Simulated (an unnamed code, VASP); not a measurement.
# Cross-check of CdF2 between VASP and the unnamed code, part 3 of 3

Aim: how closely do two programs agree when they are given the same cell, functional and k mesh? The cell is generated by rule, not measured, and may not be a known phase. The cell is taken from a series of runs on this material, whose earlier steps may have relaxed, scaled, displaced or heated it; both programs get it as it stands.

VASP 6.6.1 and the unnamed code.

So far: The starting structure; the unnamed code: zone-centre phonons, LDA; VASP: zone-centre phonons, LDA.

## Step 3: VASP: zone-centre phonons, LDA (continued)

Level of this step: LDA; plane waves and PAW (Cd, F); invented cell (VASP).

Numbers of over 12 decimals in the logs are rounded to 6 here.

OUTCAR, selected parts (step 3):

```text
ion  position               nearest neighbor table
   1  0.000  0.000  0.000-   2 2.21   3 2.21   2 2.21   3 2.21   3 2.21   2 2.21
   2  0.333  0.667  0.247-   1 2.21   1 2.21   1 2.21
   3  0.667  0.333  0.753-   1 2.21   1 2.21   1 2.21

  LATTYP: Found a hexagonal cell.
 ALAT       =     3.4541893859
 C/A-ratio  =     1.1301005166

 Subroutine GETGRP returns: Found 12 space group operations
 (whereof 12 operations were pure point group operations)

The static configuration has the point symmetry D_3d.

 Found     81 irreducible k-points:

   k-points           NKPTS =     81   k-points in BZ     NKDIM =     81   number of bands    NBANDS=     19

   dimension x,y,z NGX =    28 NGY =   28 NGZ =   32
   dimension x,y,z NGXF=    56 NGYF=   56 NGZF=   64

   ENCUT  =  600.0 eV  44.10 Ry    6.64 a.u.   6.90  6.90  7.80*2*pi/ulx,y,z

   NELECT =      26.0000    total number of electrons

 k-points in reciprocal lattice and weights: Automatic mesh
   0.00000000  0.00000000  0.00000000       0.002
   0.11111111 -0.00000000  0.00000000       0.009
   0.22222222 -0.00000000  0.00000000       0.009
   0.33333333 -0.00000000  0.00000000       0.009
   0.44444444 -0.00000000  0.00000000       0.009
   0.11111111  0.11111111  0.00000000       0.009
   0.22222222  0.11111111  0.00000000       0.019
   0.33333333  0.11111111  0.00000000       0.019
   0.44444444  0.11111111  0.00000000       0.009
[...]
0.33333333  0.22222222  0.50000000       0.019
   0.33333333  0.33333333  0.50000000       0.003

 average (electrostatic) potential at core
       1 -40.2210       2 -78.1760       3 -78.1760

  Total        0.3963233      0.3963233      0.0902599      0.0000000     -0.0000000      0.0000000
  in kB       15.7425127     15.7425127      3.5852491      0.0000000     -0.0000000      0.0000000
  external PRESSURE =      11.6900915 kB  Pullay stress =       0.0000000 kB

  energy-cutoff  :      600.00
  volume of cell :       40.34
      direct lattice vectors                 reciprocal lattice vectors
     3.454189386  0.000000000  0.000000000     0.289503524  0.167144938  0.000000000
    -1.727094693  2.991415758  0.000000000     0.000000000  0.334289875  0.000000000
     0.000000000  0.000000000  3.903581210     0.000000000  0.000000000  0.256175021

 POSITION                                       TOTAL-FORCE (eV/Angst)
 -----------------------------------------------------------------------------------
      0.00000      0.00000      0.00000        -0.000000      0.000000     -0.000000
     -0.00000      1.99428      0.96318        -0.000000      0.000000      0.108179
      1.72709      0.99714      2.94041         0.000000     -0.000000     -0.108179
 -----------------------------------------------------------------------------------
    total drift:                                0.000000     -0.000000     -0.000000

 MACROSCOPIC STATIC DIELECTRIC TENSOR (including local field effects in DFT)
 ------------------------------------------------------
           2.934542     0.000000    -0.000000
           0.000000     2.934542     0.000000
           0.000000     0.000000     2.482893
 ------------------------------------------------------

 PIEZOELECTRIC TENSOR (including local field effects)  for field in x, y, z        (C/m^2)
          XX          YY          ZZ          XY          YZ          ZX
  --------------------------------------------------------------------------------
  x     0.00000     0.00000     0.00000     0.00000     0.00000     0.00000
  y     0.00000     0.00000     0.00000     0.00000     0.00000     0.00000
  z     0.00000     0.00000     0.00000     0.00000     0.00000     0.00000

 BORN EFFECTIVE CHARGES (including local field effects) (in |e|, cummulative output)
 ---------------------------------------------------------------------------------
 ion    1
    1     2.52968     0.00000     0.00000
    2     0.00000     2.52968     0.00000
    3     0.00000     0.00000     1.74648
 ion    2
    1    -1.26484    -0.00000     0.00000
    2    -0.00000    -1.26484     0.00000
    3    -0.00000     0.00000    -0.87324
 ion    3
    1    -1.26484    -0.00000     0.00000
    2    -0.00000    -1.26484     0.00000
    3    -0.00000    -0.00000    -0.87324

 Eigenvectors and eigenvalues of the dynamical matrix
 ----------------------------------------------------

   1 f  =    9.712382 THz    61.024698 2PiTHz  323.970204 cm-1    40.167168 meV
             X         Y         Z           dx          dy          dz
      0.000000  0.000000  0.000000    -0.000000    0.000000   -0.000000
     -0.000000  1.994277  0.963176    -0.000000   -0.000000   -0.707107
      1.727095  0.997139  2.940405     0.000000   -0.000000    0.707107

   2 f  =    9.226117 THz    57.969405 2PiTHz  307.750151 cm-1    38.156139 meV
             X         Y         Z           dx          dy          dz
      0.000000  0.000000  0.000000    -0.253885   -0.433385    0.000000
     -0.000000  1.994277  0.963176     0.309065    0.527578   -0.000000
      1.727095  0.997139  2.940405     0.309065    0.527578    0.000000

   3 f  =    9.226117 THz    57.969405 2PiTHz  307.750151 cm-1    38.156139 meV
             X         Y         Z           dx          dy          dz
      0.000000  0.000000  0.000000    -0.433385    0.253885    0.000000
     -0.000000  1.994277  0.963176     0.527578   -0.309065    0.000000
      1.727095  0.997139  2.940405     0.527578   -0.309065   -0.000000

   4 f  =    8.625376 THz    54.194838 2PiTHz  287.711587 cm-1    35.671674 meV
             X         Y         Z           dx          dy          dz
      0.000000  0.000000  0.000000    -0.000000   -0.000000   -0.000000
     -0.000000  1.994277  0.963176     0.357418    0.610125    0.000000
      1.727095  0.997139  2.940405    -0.357418   -0.610125   -0.000000

   5 f  =    8.625376 THz    54.194838 2PiTHz  287.711587 cm-1    35.671674 meV
             X         Y         Z           dx          dy          dz
      0.000000  0.000000  0.000000    -0.000000    0.000000   -0.000000
     -0.000000  1.994277  0.963176     0.610125   -0.357418   -0.000000
      1.727095  0.997139  2.940405    -0.610125    0.357418    0.000000

   6 f  =    6.774385 THz    42.564719 2PiTHz  225.969174 cm-1    28.016594 meV
             X         Y         Z           dx          dy          dz
      0.000000  0.000000  0.000000     0.000000   -0.000000    0.502746
     -0.000000  1.994277  0.963176    -0.000000    0.000000   -0.611247
      1.727095  0.997139  2.940405    -0.000000    0.000000   -0.611247

   7 f/i=    0.001033 THz     0.006489 2PiTHz    0.034449 cm-1     0.004271 meV
             X         Y         Z           dx          dy          dz
      0.000000  0.000000  0.000000     0.000000    0.000000    0.864434
     -0.000000  1.994277  0.963176     0.000000    0.000000    0.355495
      1.727095  0.997139  2.940405     0.000000    0.000000    0.355495

   8 f/i=    0.003625 THz     0.022775 2PiTHz    0.120907 cm-1     0.014991 meV
             X         Y         Z           dx          dy          dz
      0.000000  0.000000  0.000000    -0.047311    0.863413   -0.000000
     -0.000000  1.994277  0.963176    -0.019432    0.354630   -0.000000
      1.727095  0.997139  2.940405    -0.019432    0.354630   -0.000000

   9 f/i=    0.003625 THz     0.022775 2PiTHz    0.120907 cm-1     0.014991 meV
             X         Y         Z           dx          dy          dz
      0.000000  0.000000  0.000000    -0.863413   -0.047311    0.000000
     -0.000000  1.994277  0.963176    -0.354630   -0.019432    0.000000
      1.727095  0.997139  2.940405    -0.354630   -0.019432    0.000000

 MACROSCOPIC STATIC DIELECTRIC TENSOR IONIC CONTRIBUTION
 ------------------------------------------------------
           2.904829     0.000000     0.000000
           0.000000     2.904829    -0.000000
           0.000000    -0.000000     2.565462
 ------------------------------------------------------

 ELASTIC MODULI CONTR FROM IONIC RELAXATION (kBar)
 Direction    XX          YY          ZZ          XY          YZ          ZX
 --------------------------------------------------------------------------------
 XX        -733.9297   -637.7282   -479.1782     -0.0000    120.5496      0.0000
 YY        -637.7282   -733.9297   -479.1782     -0.0000   -120.5496     -0.0000
 ZZ        -479.1782   -479.1782   -334.7946     -0.0000     -0.0000      0.0000
 XY          -0.0000     -0.0000     -0.0000    -48.1008     -0.0000    106.4235
 YZ         120.5496   -120.5496     -0.0000     -0.0000   -302.1200     -0.0000
 ZX           0.0000     -0.0000      0.0000    106.4235     -0.0000   -235.4634
 --------------------------------------------------------------------------------

 PIEZOELECTRIC TENSOR IONIC CONTR  for field in x, y, z        (C/m^2)
          XX          YY          ZZ          XY          YZ          ZX
  --------------------------------------------------------------------------------
  x     0.00000     0.00000     0.00000    -0.00000    -0.00000     0.00000
  y    -0.00000     0.00000    -0.00000     0.00000     0.00000    -0.00000
  z     0.00000     0.00000     0.00000     0.00000     0.00000    -0.00000
```

## Step 4: Side by side

Known differences besides the potentials themselves: the two LDA forms differ slightly; fixed occupations in the unnamed code, narrow Gaussian smearing in VASP; VASP's response is taken on the typed mesh, the unnamed code refines its own for the field response alone; the data sets hold 34 valence electrons in the unnamed code (on its default PAW (the set named soft_2) files) and 26 in VASP; the cutoff is 420 eV in the unnamed code and 600 eV in VASP; VASP's log shows a relativistic correction to its local exchange, the unnamed code's none. Total energies have different zeros and are not compared.

Both answers:

| quantity | unnamed code | VASP | difference |
| --- | --- | --- | --- |
| ε∞ xx | 2.99 | 2.93 | +1.73 % |
| ε∞ yy | 2.99 | 2.93 | +1.73 % |
| ε∞ zz | 2.50 | 2.48 | +0.79 % |
| Born charge of Cd1 (mean of the diagonal) (e) | 2.30 | 2.27 | +0.03 |
| Born charge of F2 (mean of the diagonal) (e) | -1.15 | -1.13 | -0.01 |
| optical mode 1 (cm⁻¹) | 220.9 | 226.0 | -2.24 % |
| optical mode 2 to 3 (cm⁻¹) | 275.7 | 287.7 | -4.19 % |
| optical mode 4 to 5 (cm⁻¹) | 291.1 | 307.8 | -5.43 % |
| optical mode 6 (cm⁻¹) | 321.7 | 324.0 | -0.71 % |

Modes are paired by rising frequency, not by their patterns, so a pair may set unlike modes beside each other; they are those without the splitting of longitudinal modes.

## Step 5: Other set-ups

Further runs change the set-up of one program: the unnamed code's method, potentials or start, or VASP's data sets, cutoff or form of LDA. The table gives the unnamed code less VASP for each quantity, since a change that brings one quantity closer may part another.

| run | ε∞ xx (%) | ε∞ yy (%) | ε∞ zz (%) | optical mode 1 (%) | optical mode 2 to 3 (%) | optical mode 4 to 5 (%) |
| --- | --- | --- | --- | --- | --- | --- |
| as above | 1.7 | 1.7 | 0.79 | -2.2 | -4.2 | -5.4 |
| VASP with the data sets Cd_sv_GW and F | 0.24 | 0.24 | 0.18 | -0.76 | -1.2 | -1.6 |

## Step 6: What came out

| Quantity | Value |
| --- | --- |
| r.m.s. difference of the optical zone-centre modes, each program's sorted by frequency (zone-centre phonons, LDA) | 12 cm⁻¹ |
| difference in optical mode 4 to 5 (zone-centre phonons, LDA) | -5.4 % |

In words: The r.m.s. difference of the optical zone-centre modes, each program's sorted by frequency is 12 cm⁻¹ (zone-centre phonons, LDA). The data sets hold unlike numbers of valence electrons (34 in the unnamed code and 26 in VASP), so part of the differences may come from the potentials. Among the rows given in per cent, the largest difference of the zone-centre phonons, LDA pair is in optical mode 4 to 5, -5.4 %. Zone-centre phonons, LDA, VASP with the data sets Cd_sv_GW and F: the difference in ε∞ xx goes from 1.7 to 0.24 %; the difference in ε∞ yy goes from 1.7 to 0.24 %; the difference in ε∞ zz goes from 0.79 to 0.18 %; the difference in optical mode 1 goes from -2.2 to -0.76 %; the difference in optical mode 2 to 3 goes from -4.2 to -1.2 %; the difference in optical mode 4 to 5 goes from -5.4 to -1.6 %. How closely two codes agree says nothing of how well the functional describes the real material.

[Lines on the potential files, build, host, timing and source positions are cut from VASP's logs without a mark.]

[Logs are printed without paths, hosts, clocks, repeated set-up lines and the standing remarks that a program may print on its own settings, such as how far it seeks lower states.]

[Hosts, paths, dates, database ids (printed as entryN), source tags and the programs' standing remarks are cut or masked in the printed files.]

[VASP runs that did not converge can be left out without a line of their own.]
